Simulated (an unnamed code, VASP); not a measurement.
**One calculation of Pt2Rh, two programs**

```
Rh Pt
1.0
     4.55524    0.77236   -1.06134
     0.77236    5.44962    0.08459
    -0.74223    0.05916    3.77572
Rh Pt
2 4
Cartesian
  0.3273 -0.8611 -0.4115
  1.8381 3.1034 1.8032
  0.6988 1.8914 -0.3720
  2.2391 5.8006 1.8483
  3.7465 4.2321 0.2075
  3.3604 1.5074 0.1652
```

The cell was built by a generator and needn't be a form met in nature.

Alike in both runs: functional PBEsol; k mesh 4 × 4 × 5; no spin polarisation.

The unnamed code relaxed the structure, and its values are those at the end. VASP's run is a single point on that final structure, the one shown.

```csv
,VASP,unnamed code
version,VASP 6.6.1,unnamed code
potentials or method,"VASP PAW PBE potentials, release 64 (Rh_pv, Pt)",PAW plane waves
plane-wave cutoff (eV),520,420
occupations,"methfessel-paxton of order 1, width 0.05 eV","cold, width 0.05 eV"
valence electrons in the cell,70,106
```

VASP gave:

```
gap on the k mesh at the Fermi level (eV) : none
pressure (GPa)                            : -0.3
rms of the force components (eV/Å)        : 0.004
```

Task: What did the unnamed code give for the same quantities?

Result: gap on the k mesh at the Fermi level (eV): none; pressure (GPa): 0.0; rms of the force components (eV/Å): 0.001.

A gap of «none» marks a metal or a gap that the smearing closes. The two sets of potentials don't hold the same shells in valence. The unnamed code warned: «relaxation_start_displaced».

Caveats: the k mesh is coarse (spacing up to 0.38 Å⁻¹), so the values aren't converged; the PAW data sets were made with another functional, which shifts forces and pressure a little (VASP). The runs have no spin-orbit coupling, so splittings on Pt are missing.
